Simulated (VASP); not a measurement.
## Al(111), as cut: electronic structure

Wanted: what it costs to take an electron out of Al(111), held as cut.

Method: LDA; plane waves and PAW (Al), in VASP 6.6.1.

### Step 1. Starting point

The cell holds 7 atoms: 7 Al. Cell: a = 2.864 Å, b = 2.864 Å, c = 32.030 Å, α = 90.0°, β = 90.0°, γ = 60.0°. Vacuum lies along c.

As a file:

```
Al
1.0
     2.86378    0.00000    0.00000
     1.43189    2.48011    0.00000
     0.00000    0.00000   32.02961
Al
7
Direct
  0.00000 0.00000 0.28099
  0.33333 0.33333 0.35399
  0.66667 0.66667 0.42700
  0.00000 0.00000 0.50000
  0.33333 0.33333 0.57300
  0.66667 0.66667 0.64601
  0.00000 0.00000 0.71901
```

### Step 2. Potential and states of the slab

A static run writes the electrostatic potential without exchange and correlation (LVHAR), which is flat in the vacuum and gives the level to count from. The dipole correction cancels the field that unlike faces would set up across the vacuum.

The input, INCAR:

```
SYSTEM = Al
PREC = Normal
ENCUT = 300
EDIFF = 1E-06
NELM = 120
ISMEAR = -1
SIGMA = 0.1
LREAL = .FALSE.
ALGO = Fast
GGA = CA
NBANDS = 28
LORBIT = 11
LWAVE = .FALSE.
LCHARG = .TRUE.
LASPH = .TRUE.
IDIPOL = 3
LDIPOL = .TRUE.
DIPOL = 0.5 0.5 0.5
LVHAR = .TRUE.
LVACPOTAV = .TRUE.
LELF = .TRUE.
NEDOS = 1500
```

The input, POSCAR:

```
Al
1.0
    2.8637824638      0.0000000000      0.0000000000
    1.4318912319      2.4801083646      0.0000000000
    0.0000000000      0.0000000000     32.0296115413
Al
7
Direct
    0.0000000000      0.0000000000      0.2809899829
    0.3333333333      0.3333333333      0.3539933219
    0.6666666667      0.6666666667      0.4269966610
    0.0000000000      0.0000000000      0.5000000000
    0.3333333333      0.3333333333      0.5730033390
    0.6666666667      0.6666666667      0.6460066781
    0.0000000000      0.0000000000      0.7190100171
```

The input, KPOINTS:

```
Automatic mesh
0
Gamma
18 18 1
0 0 0
```

The input, KPOINTS_OPT:

```
Line mode
14
Line-mode
Reciprocal
  0.00000000   0.00000000   0.00000000 GAMMA
  0.00000000  -0.50000000   0.00000000 M

  0.00000000  -0.50000000   0.00000000 M
  0.33333333  -0.33333333   0.00000000 K

  0.33333333  -0.33333333   0.00000000 K
  0.00000000   0.00000000   0.00000000 GAMMA
```

PAW data sets: Al (LDA family, release 64).

On the command line:

```sh
$ mpirun -np 2 vasp_std
```

What it wrote:

```text
[banner, memory and clock lines left out]
running    2 mpi-ranks, on    1 nodes
 distrk:  each k-point on    2 cores,    1 groups
 distr:  one band on    1 cores,    2 groups

 POSCAR found type information on POSCAR Al
 POSCAR found :  1 types and       7 ions
 LDA part: xc-table for (Slater(with rela. corr.)+CA(PZ))
 , standard interpolation
 POSCAR, INCAR and KPOINTS ok, starting setup
 FFT: planning ... GRIDC
 FFT: planning ... GRID_SOFT
 FFT: planning ... GRID
 WAVECAR not read
 entering main loop
       N       E                     dE             d eps       ncg     rms          rms(c)
DAV:   1     0.203031223760E+02    0.20303E+02   -0.46654E+03  2072   0.349E+02
DAV:   2    -0.271082477924E+02   -0.47411E+02   -0.44700E+02  2744   0.815E+01
DAV:   3    -0.291502707324E+02   -0.20420E+01   -0.20030E+01  2712   0.153E+01
DAV:   4    -0.292274709420E+02   -0.77200E-01   -0.77173E-01  3024   0.340E+00
DAV:   5    -0.292289487244E+02   -0.14778E-02   -0.14777E-02  2788   0.437E-01    0.394E+00
RMM:   6    -0.298125370447E+02   -0.58359E+00   -0.21484E-01  2579   0.910E-01    0.338E+00
RMM:   7    -0.286255822058E+02    0.11870E+01   -0.32163E-02  2493   0.420E-01    0.187E+00
RMM:   8    -0.284351597503E+02    0.19042E+00   -0.59515E-02  2446   0.591E-01    0.475E-01
RMM:   9    -0.284229683673E+02    0.12191E-01   -0.90810E-03  2705   0.299E-01    0.241E-01
RMM:  10    -0.284209027971E+02    0.20656E-02   -0.22042E-03  2724   0.166E-01    0.131E-01
RMM:  11    -0.284198865246E+02    0.10163E-02   -0.10884E-03  2794   0.108E-01    0.435E-02
RMM:  12    -0.284200690161E+02   -0.18249E-03   -0.39585E-04  2818   0.618E-02    0.312E-02
RMM:  13    -0.284207637215E+02   -0.69471E-03   -0.33483E-04  2741   0.443E-02    0.401E-02
RMM:  14    -0.284210614228E+02   -0.29770E-03   -0.68145E-05  2748   0.251E-02    0.128E-02
RMM:  15    -0.284212910511E+02   -0.22963E-03   -0.21432E-05  2687   0.145E-02    0.487E-03
RMM:  16    -0.284214747076E+02   -0.18366E-03   -0.15971E-05  2726   0.102E-02    0.494E-03
RMM:  17    -0.284215141271E+02   -0.39420E-04   -0.52186E-06  2536   0.653E-03    0.528E-03
RMM:  18    -0.284215219753E+02   -0.78482E-05   -0.20814E-06  2430   0.405E-03    0.291E-03
RMM:  19    -0.284215376369E+02   -0.15662E-04   -0.77716E-07  2289   0.261E-03    0.889E-04
RMM:  20    -0.284215442774E+02   -0.66405E-05   -0.27009E-07  2181   0.175E-03    0.102E-03
RMM:  21    -0.284215492116E+02   -0.49342E-05   -0.12686E-07  2055   0.120E-03    0.299E-04
RMM:  22    -0.284215501707E+02   -0.95905E-06   -0.37700E-08  1723   0.890E-04
|                                                                             |
|           W    W    AA    RRRRR   N    N  II  N    N   GGGG   !!!           |
|           W    W   A  A   R    R  NN   N  II  NN   N  G    G  !!!           |
|           W    W  A    A  R    R  N N  N  II  N N  N  G       !!!           |
|           W WW W  AAAAAA  RRRRR   N  N N  II  N  N N  G  GGG   !            |
|           WW  WW  A    A  R   R   N   NN  II  N   NN  G    G                |
|           W    W  A    A  R    R  N    N  II  N    N   GGGG   !!!           |
|                                                                             |
|     Did not find any points to average over, which means that no vacuum     |
|     field-free region was found. Please increase the size of  your cell     |
|     in the dimension of the dipole correction to obtain accurate            |
|     workfunction values.                                                    |
|                                                                             |

   1 F= -.28421550E+02 E0= -.28370317E+02  d E =-.102465E+00
 Start KPOINTS_OPT (optional k-point list driver)
k-point batch [1-37\42]
       N       E                     dE             ncg
DAV:   1     0.454873521463E+02   -0.18093E+05     2080
DAV:   2    -0.154911834839E+04   -0.15946E+04     2716
DAV:   3    -0.161610725631E+04   -0.66989E+02     2632
DAV:   4    -0.161813288075E+04   -0.20256E+01     2960
DAV:   5    -0.161816056605E+04   -0.27685E-01     2672
DAV:   6    -0.161816196432E+04   -0.13983E-02     3044
DAV:   7    -0.161816199325E+04   -0.28930E-04     2572
DAV:   8    -0.161816199478E+04   -0.15212E-05     2016
DAV:   9    -0.161816199495E+04   -0.17139E-06     1724
k-point batch [38-42\42]
       N       E                     dE             ncg
DAV:   1     0.177552679085E+05   -0.42141E+03      296
DAV:   2     0.175772751663E+05   -0.17799E+03      348
DAV:   3     0.175715229711E+05   -0.57522E+01      400
DAV:   4     0.175713640611E+05   -0.15891E+00      408
DAV:   5     0.175713609509E+05   -0.31103E-02      388
DAV:   6     0.175713608121E+05   -0.13876E-03      432
DAV:   7     0.175713608092E+05   -0.28764E-05      372
DAV:   8     0.175713608092E+05   -0.23261E-07      320
```

The job ended after 25 s (2 MPI ranks of Intel Xeon 6975P-C (Granite Rapids), shared host; peak memory 0.35 GiB; 48 s of CPU time).

The logs omit lines about the potential files and the build; timing stands in the text.

OUTCAR, selected parts (step 2):

```text
ion  position               nearest neighbor table
   1  0.000  0.000  0.281-   2 2.86   2 2.86   2 2.86
   2  0.333  0.333  0.354-   1 2.86   1 2.86   1 2.86   3 2.86   3 2.86   3 2.86
   3  0.667  0.667  0.427-   4 2.86   4 2.86   4 2.86   2 2.86   2 2.86   2 2.86
   4  0.000  0.000  0.500-   3 2.86   5 2.86   3 2.86   5 2.86   5 2.86   3 2.86
   5  0.333  0.333  0.573-   4 2.86   4 2.86   4 2.86   6 2.86   6 2.86   6 2.86
   6  0.667  0.667  0.646-   7 2.86   7 2.86   7 2.86   5 2.86   5 2.86   5 2.86
   7  0.000  0.000  0.719-   6 2.86   6 2.86   6 2.86

  LATTYP: Found a hexagonal cell.
 ALAT       =     2.8637824638
 C/A-ratio  =    11.1843730960

 Subroutine GETGRP returns: Found 12 space group operations
 (whereof 12 operations were pure point group operations)

The static configuration has the point symmetry D_3d.

 Found     37 irreducible k-points:

   k-points           NKPTS =     37   k-points in BZ     NKDIM =     37   number of bands    NBANDS=     28

   dimension x,y,z NGX =    12 NGY =   12 NGZ =  140
   dimension x,y,z NGXF=    24 NGYF=   24 NGZF=  280

   ENCUT  =  300.0 eV  22.05 Ry    4.70 a.u.   4.04  4.04 45.23*2*pi/ulx,y,z

   NELECT =      21.0000    total number of electrons

 k-points in reciprocal lattice and weights: Automatic mesh
   0.00000000  0.00000000  0.00000000       0.003
   0.05555556 -0.00000000  0.00000000       0.019
   0.11111111 -0.00000000  0.00000000       0.019
   0.16666667 -0.00000000  0.00000000       0.019
   0.22222222  0.00000000  0.00000000       0.019
   0.27777778 -0.00000000  0.00000000       0.019
   0.33333333 -0.00000000  0.00000000       0.019
   0.38888889 -0.00000000  0.00000000       0.019
   0.44444444  0.00000000  0.00000000       0.019
[...]
-0.38888889  0.27777778  0.00000000       0.037
  -0.33333333  0.33333333  0.00000000       0.006

 dipolmoment           0.000000      0.000000     -0.000000 electrons x Angstroem

 average (electrostatic) potential at core
       1 -76.8374       2 -76.7475       3 -76.7482       4 -76.7556       5 -76.7482
       6 -76.7475       7 -76.8374

 E-fermi :   1.9164

 k-point     1 :       0.0000    0.0000    0.0000
  band No.  band energies     occupation
    ...
      6      -4.8590      2.00000
      7      -3.3846      2.00000
      8      -1.8532      2.00000
      9      -0.0676      2.00000
     10       1.7625      1.64670
     11       3.5448      0.00000
     12       5.0103      0.00000
     13       5.8277      0.00000
     14       6.5681      0.00000
     15       6.6026      0.00000
    ...

 k-point     2 :       0.0556   -0.0000    0.0000
  band No.  band energies     occupation
    ...
      6      -4.7866      2.00000
      7      -3.3120      2.00000
      8      -1.7840      2.00000
      9       0.0018      2.00000
     10       1.8310      1.40283
     11       3.6125      0.00000
     12       5.0793      0.00000
     13       5.9001      0.00000
     14       6.6404      0.00000
     15       6.6727      0.00000
    ...

 k-point     3 :       0.1111   -0.0000    0.0000
  band No.  band energies     occupation
    ...
      5      -5.8338      2.00000
      6      -4.5696      2.00000
      7      -3.0949      2.00000
      8      -1.5764      2.00000
      9       0.2094      2.00000
     10       2.0353      0.46704
     11       3.8131      0.00000
     12       5.2824      0.00000
     13       6.1151      0.00000
     14       6.8531      0.00000
    ...

  Total       -3.7565448     -3.7565448     -2.3252102      0.0000000     -0.0000000      0.0000000
  in kB      -26.4567689    -26.4567689    -16.3760989      0.0000000     -0.0000000      0.0000000
  external PRESSURE =     -23.0965456 kB  Pullay stress =       0.0000000 kB

  energy-cutoff  :      300.00
  volume of cell :      227.49
      direct lattice vectors                 reciprocal lattice vectors
     2.863782464  0.000000000  0.000000000     0.349188534 -0.201604094  0.000000000
     1.431891232  2.480108365  0.000000000     0.000000000  0.403208188  0.000000000
     0.000000000  0.000000000 32.029611541     0.000000000  0.000000000  0.031221109

 POSITION                                       TOTAL-FORCE (eV/Angst)
 -----------------------------------------------------------------------------------
      0.00000      0.00000      9.00000         0.000000     -0.000000      0.113721
      1.43189      0.82670     11.33827        -0.000000     -0.000000      0.096141
      2.86378      1.65341     13.67654         0.000000      0.000000     -0.057516
      0.00000      0.00000     16.01481         0.000000     -0.000000      0.000000
      1.43189      0.82670     18.35307        -0.000000     -0.000000      0.057516
      2.86378      1.65341     20.69134         0.000000      0.000000     -0.096141
      0.00000      0.00000     23.02961         0.000000     -0.000000     -0.113721
 -----------------------------------------------------------------------------------
    total drift:                               -0.000000     -0.000000     -0.000000

  FREE ENERGIE OF THE ION-ELECTRON SYSTEM (eV)
  ---------------------------------------------------
  free  energy   TOTEN  =       -28.4215501707 eV

  energy  without entropy=      -28.3190847633  energy(sigma->0) =      -28.37031747

 vacuum level on the upper side and lower side of the slab         6.138         6.138

 total charge
# of ion       s       p       d       tot
------------------------------------------
    1        0.467   0.313   0.000   0.780
    2        0.444   0.348   0.000   0.792
    3        0.443   0.346   0.000   0.790
    4        0.445   0.344   0.000   0.789
    5        0.443   0.346   0.000   0.790
    6        0.444   0.348   0.000   0.792
    7        0.467   0.313   0.000   0.780
--------------------------------------------------
tot          3.153   2.359   0.000   5.512

[... 3 further parts left out ...]
```

This run has no spin polarisation. Its electron count is odd, so without a moment it is a metal by construction.

Numbers from this step:

* electronic cycles: 22
* electrons: 21
* free energy (TOTEN): -28.42 eV
* energy at zero smearing: -28.37 eV
* Fermi energy: 1.916 eV
* metallic: yes
* DOS at the Fermi level: 3.113 states/eV/cell
* dipole moment: 0, 0, 0 e·Å
* vacuum levels: 6.138, 6.138 eV
* work functions of the upper and lower face: 4.222, 4.222 eV

The electronic bands at the labelled points (eV, zero at the Fermi level; # counts the bands kept):

| point | #9 | #10 | #11 | #12 | #13 | #14 | #15 | #16 |
| --- | --- | --- | --- | --- | --- | --- | --- | --- |
| Γ | -1.98 | -0.15 | 1.63 | 3.09 | 3.91 | 4.66 | 4.68 | 6.14 |
| 0.54 of the way | -0.41 | 1.06 | 1.64 | 2.01 | 2.37 | 3.16 | 3.35 | 4.16 |
| M | -2.48 | -1.95 | -0.97 | -0.86 | 0.44 | 0.58 | 1.76 | 1.96 |
| 0.54 of the way | -1.95 | -1.41 | -0.47 | -0.37 | 0.64 | 0.67 | 0.83 | 1.47 |
| K | -2.18 | -1.53 | -1.53 | -1.52 | -0.59 | -0.59 | 0.36 | 1.05 |
| 0.46 of the way | 0.08 | 1.45 | 1.88 | 2.18 | 2.42 | 2.57 | 2.89 | 2.96 |
| Γ | -1.98 | -0.15 | 1.63 | 3.09 | 3.91 | 4.66 | 4.68 | 6.14 |

The density of states has structure finer than the step of the table below, so its rows give means over 0.5 eV, whole bins alone (the curve runs from -12.0 to 7.95 eV). Peaks (eV: height): total 2.52: 4.24, 4.24: 4.54, 5.15: 5.49, 6.63: 5.81, 7.21: 5.20; Al s -7.78: 0.351, -6.38: 0.402, -5.31: 0.405, -0.86: 0.345, 1.20: 0.354, 2.52: 0.385, 3.83: 0.345; Al p -2.59: 0.471, 2.52: 0.644, 4.24: 0.715, 6.63: 0.956, 7.21: 0.821.

Means over bins of 0.082 eV. Table of density of states by energy, zero at the Fermi level; means over each step; values in states/eV/cell:

| energy (eV) | total | Al s | Al p |
| --- | --- | --- | --- |
| -11.5 | 0.00228 | 5.9e-4 | 0 |
| -11.0 | 0.115 | 0.0309 | 5.5e-4 |
| -10.5 | 0.470 | 0.124 | 0.00547 |
| -10.0 | 0.725 | 0.185 | 0.0149 |
| -9.5 | 0.927 | 0.228 | 0.0274 |
| -9.0 | 1.13 | 0.267 | 0.0435 |
| -8.5 | 1.24 | 0.282 | 0.0586 |
| -8.0 | 1.43 | 0.314 | 0.0805 |
| -7.5 | 1.50 | 0.316 | 0.0963 |
| -7.0 | 1.65 | 0.333 | 0.120 |
| -6.5 | 1.85 | 0.358 | 0.148 |
| -6.0 | 1.84 | 0.340 | 0.161 |
| -5.5 | 2.03 | 0.356 | 0.195 |
| -5.0 | 2.09 | 0.361 | 0.206 |
| -4.5 | 2.30 | 0.369 | 0.252 |
| -4.0 | 2.29 | 0.334 | 0.276 |
| -3.5 | 2.60 | 0.322 | 0.355 |
| -3.0 | 2.53 | 0.268 | 0.379 |
| -2.5 | 2.74 | 0.268 | 0.428 |
| -2.0 | 2.51 | 0.222 | 0.400 |
| -1.5 | 2.87 | 0.283 | 0.436 |
| -1.0 | 2.67 | 0.311 | 0.372 |
| -0.5 | 2.95 | 0.300 | 0.429 |
| 0.0 | 3.16 | 0.300 | 0.467 |
| 0.5 | 3.00 | 0.311 | 0.424 |
| 1.0 | 3.36 | 0.315 | 0.497 |
| 1.5 | 3.30 | 0.327 | 0.483 |
| 2.0 | 3.24 | 0.289 | 0.475 |
| 2.5 | 3.86 | 0.347 | 0.587 |
| 3.0 | 3.50 | 0.296 | 0.542 |
| 3.5 | 3.77 | 0.304 | 0.574 |
| 4.0 | 4.38 | 0.327 | 0.692 |
| 4.5 | 4.06 | 0.260 | 0.625 |
| 5.0 | 5.16 | 0.295 | 0.803 |
| 5.5 | 4.94 | 0.255 | 0.821 |
| 6.0 | 4.97 | 0.217 | 0.812 |
| 6.5 | 5.49 | 0.198 | 0.881 |
| 7.0 | 4.85 | 0.181 | 0.769 |
| 7.5 | 3.82 | 0.138 | 0.645 |

The planar average of the electrostatic potential oscillates, so the rows of the table below give means over windows of 2.29 Å about each position, cut where the curve ends. Its maxima inside the range that stand out by 2 % of the span (Å: eV): 10.2: -0.280, 12.5: -0.280, 14.9: -0.304, 17.2: -0.304, 19.6: -0.280, 21.8: -0.280. Its minima: 9.0: -17.4, 11.3: -17.6, 13.7: -17.4, 16.0: -17.5, 18.3: -17.4, 20.7: -17.6, 23.0: -17.4.

Zero at the Fermi level. Table of planar average of the electrostatic potential by height; means over each step:

| height (Å) | planar average of the electrostatic potential (eV) |
| --- | --- |
| 1.15 | 4.22 |
| 3.44 | 4.22 |
| 5.72 | 4.18 |
| 8.02 | -3.62 |
| 10.30 | -7.51 |
| 12.59 | -7.50 |
| 14.88 | -7.50 |
| 17.18 | -7.50 |
| 19.46 | -7.50 |
| 21.75 | -7.51 |
| 24.04 | -3.35 |
| 26.34 | 4.18 |
| 28.62 | 4.22 |
| 30.91 | 4.22 |

Density of states in the PAW spheres, an atom over height of the layer and energy from the Fermi level.

Ten even steps from '0' (0.055 states/eV) to '9' (0.119 states/eV), each cell a mean:
```
9766679
9877789
9788879
8655568
8655568
8676768
5546455
6555556
6676766
5656565
7556557
5554555
4446444
5443445
4443444
4334334
2211122
3333333
1111111
1111111
0001000
0011100
```
Columns: height of the layer (Å) from 9 to 23; rows upwards: energy from the Fermi level (eV) from -7.9 to 0.5.

Force by atom:

| atom | x (eV/Å) | y (eV/Å) | z (eV/Å) | size |
| --- | --- | --- | --- | --- |
| Al1 | 0.000 | 0.000 | 0.114 | 0.114 |
| Al2 | 0.000 | 0.000 | 0.096 | 0.096 |
| Al3 | 0.000 | 0.000 | -0.058 | 0.058 |
| Al4 | 0.000 | 0.000 | 0.000 | 0.000 |
| Al5 | 0.000 | 0.000 | 0.058 | 0.058 |
| Al6 | 0.000 | 0.000 | -0.096 | 0.096 |
| Al7 | 0.000 | 0.000 | -0.114 | 0.114 |

Electrostatic potential energy in the ca plane at fractional y = 0.000, with atoms of Al within 0.2 Å of it. With pseudopotentials it is smooth inside the atoms' cores, unlike the true potential.

Ten even steps from '0' (-60 eV) to '9' (6 eV), each cell a mean:
```
99999999860005899999999999997200389999999999
99998899985357999889999888998644789999999999
89988889998888998888998888899888899999999999
89987789999999998778898777899999999999999999
89987789998889998778998878899988999999999999
99988889987678998888999888998766899999999999
99999999872026899999999999998411589999999999
99999999850004899999999999997100279999999999
```
Columns run along c (16.0 Å, from fractional 0.38 to 0.88 of the cell; values clipped at the 3rd and 97th percentile), rows up along a (2.9 Å). Atoms in or near the plane, at fractional coordinates: Al at (0.50, 0.00), Al at (0.72, 0.00).

ELF in the ca plane at fractional y = 0.000, with atoms of Al within 0.2 Å of it. It is the smooth field of the valence electrons, not physical close to the nuclei.

Ten even steps from '0' (0.00) to '9' (0.73), each cell a mean:
```
43346888873126888875334678887412798631000000
65567887776557778886556788877657998521000000
87778887678887677887777887766789986310000000
88888776667876667778888877766789975310000000
87788877668887667888778877766789986310000000
76668887777777778887666788777779997420000000
54356888873136888875434678887423798631000000
43346788871015888764324577887301599631000000
```
Columns run along c (16.0 Å, from fractional 0.38 to 0.88 of the cell), rows up along a (2.9 Å). Atoms in or near the plane, at fractional coordinates: Al at (0.50, 0.00), Al at (0.72, 0.00).

Valence density in the ca plane at fractional y = 0.000, with atoms of Al within 0.2 Å of it. It is the smooth field of the valence electrons, not physical close to the nuclei.

Ten even steps from '0' (0.00 e/Å³) to '9' (0.21 e/Å³), each cell a mean:
```
65568888995248998886556788899622663100000000
76789998998789989998767899989988863100000000
98899998889998889999889999988999852100000000
99999998778998789999999999877899742100000000
99999998789998789999999999887899752100000000
87789998899999889998778999988999853100000000
66678998996469989987666899899855763100000000
65567889983038998876556788899601564100000000
```
Columns run along c (16.0 Å, from fractional 0.38 to 0.88 of the cell), rows up along a (2.9 Å). Atoms in or near the plane, at fractional coordinates: Al at (0.50, 0.00), Al at (0.72, 0.00).

The map of layer states is cut here 0.5 eV above the Fermi level, so it leaves out the states above that.

The vacuum level lies 4.22 eV above the Fermi level at the upper face; both faces agree, as the slab has next to no dipole.

The program found no field-free point at its default tolerance, but its printed level agrees with the flat part of the planar average.

On this mesh the fine structure of the density of states is sampling noise, and high empty states may be cut by the number of bands.

### Step 3. Putting the energies together

This step: slab, LDA; plane waves and PAW (VASP 6.6.1).

No new run; the numbers come from the runs before.

### Step 4. Summary of results

```
work function of the clean slab : 4.22 eV
```

The work function is 4.22 eV at both faces. No atom was relaxed. The cell in the plane was kept as given and was not relaxed here.

[Lines on the potential files, build, host, timing and source positions are cut from VASP's logs without a mark.]

[Logs are printed without paths, hosts, clocks, repeated set-up lines and the standing remarks that a program may print on its own settings, such as how far it seeks lower states.]

[Hosts, paths, dates, database ids (printed as entryN), source tags and the programs' standing remarks are cut or masked in the printed files.]

[Runs that stopped without an error message from VASP are left out.]

[In band tables of VASP the shares of atoms and orbitals are scaled to a sum of 1 inside the atoms' spheres.]
